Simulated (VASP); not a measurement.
## A VASP 6.6.1 single-point calculation on SrTiO₃

INCAR

```
LCHARG = .FALSE.
LWAVE = .FALSE.
LASPH = .TRUE.
SIGMA = 0.02
ENCUT = 520
MAGMOM = 1.0 1.0 1.0 1.0
PREC = Accurate
ISPIN = 2
NSW = 0
GGA = PE
IBRION = -1
NBANDS = 28
LREAL = .FALSE.
NELM = 52
ISMEAR = -1
ISIF = 2
EDIFF = 1E-7
```

KPOINTS

```
KPOINTS created by Atomic Simulation Environment
0
Gamma
6 6 6
0 0 0
```

POSCAR

```
Sr Ti O
 1.0000000000000000
     3.9849885316000000    0.0000000000000000    0.0000000000000000
     0.0000000000000000    3.9849885316000000    0.0000000000000000
     0.0000000000000000    0.0000000000000000    3.8623292521999999
 Sr  Ti  O
   1   1   3
Cartesian
  0.0000000000000000  0.0000000000000000  0.0000000000000000
  1.9924942657999998  1.9924942657999998  1.9311646260999999
  1.9924942657999998  1.9924942657999998  0.0000000000000000
  1.9924942657999998  0.0000000000000000  1.9311646260999999
  0.0000000000000000  1.9924942657999998  1.9311646260999999
```

The recommended PBE PAW datasets give the neutral cell 40 valence electrons.

Command

```
mpirun -np 1 vasp_std
```

Standard output (part)

```
POSCAR found type information on POSCAR SrTiO
 POSCAR found :  3 types and       5 ions
|     EEEEEEE  RRRRRR   RRRRRR   OOOOOOO  RRRRRR      ###     ###     ###     |
|     E        R     R  R     R  O     O  R     R     ###     ###     ###     |
|     E        R     R  R     R  O     O  R     R     ###     ###     ###     |
|     EEEEE    RRRRRR   RRRRRR   O     O  RRRRRR       #       #       #      |
|     E        R    R   R    R   O     O  R    R      ###     ###     ###     |
|     EEEEEEE  R     R  R     R  OOOOOOO  R     R     ###     ###     ###     |
|     ERROR: You have set 4 value(s) for MAGMOM; however for                  |
|     spin-polarized calculations (ISPIN=2), MAGMOM has to be a list of       |
|     NIONS values. NIONS=5 in your calculation.                              |
|       ---->  I REFUSE TO CONTINUE WITH THIS SICK JOB ... BYE!!! <----       |
```

VASP stopped before the first electronic step.

Question: Why shouldn't this run be trusted?

Answer: Too few starting moments. VASP stopped before the first electronic step.

Timing: the VASP run behind this (5 atoms in its input) lasted 0.8 s of wall time on one MPI rank of Intel Xeon Platinum 8488C. The host was shared with other jobs.
